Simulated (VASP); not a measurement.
These are r2SCAN meta-GGA, VASP's PBE PAW potentials (set 64) (plane waves; VASP) values and carry that method's errors.

A VASP calculation is set up with these files.

KPOINTS:
```
Automatic mesh
0
Gamma
12 12 10
0 0 0
```

### POSCAR
```
AlB2
1
    1.4812937294    -2.5806178827     0.0000000000
    1.5071746199     2.5955602245     0.0000000000
    0.0000000000     0.0000000000     3.2706443878
Al B
1 2
Direct
  0.0000000000   0.0000000000   1.0000000000
  0.3333330000   0.6666670000   0.5000000000
  0.6666670000   0.3333330000   0.5000000000
```

### INCAR
```
SYSTEM = AlB2
PREC = Accurate; ENCUT = 600; LREAL = .FALSE.
LASPH = .TRUE.
EDIFF = 1E-7; NELM = 100; ALGO = Normal
LMIXTAU = .TRUE.
ISMEAR = 1; SIGMA = 0.1
METAGGA = R2SCAN
ISIF = 2
LWAVE = .FALSE.; LCHARG = .FALSE.
```

POTCAR, in this order: Al B (PBE.64 set). Program: vasp_std.

### Question
What will the output report for the number of irreducible k-points (NKPTS), number of bands (NBANDS), largest plane-wave count, number of space-group operations, FFT grid (NGX, NGY, NGZ)?

### Answer

```
Item                                           Value
--------------------------------------  ------------
number of irreducible k-points (NKPTS)           444
number of bands (NBANDS)                           8
largest plane-wave count                         861
number of space-group operations                   4
FFT grid (NGX, NGY, NGZ)                24 × 24 × 28
```

The compound is AlB2 in the AlB2 type structure. This cell was strained or had an atom moved on purpose. The electron count is odd and the run is not spin-polarised, which forces a metal.
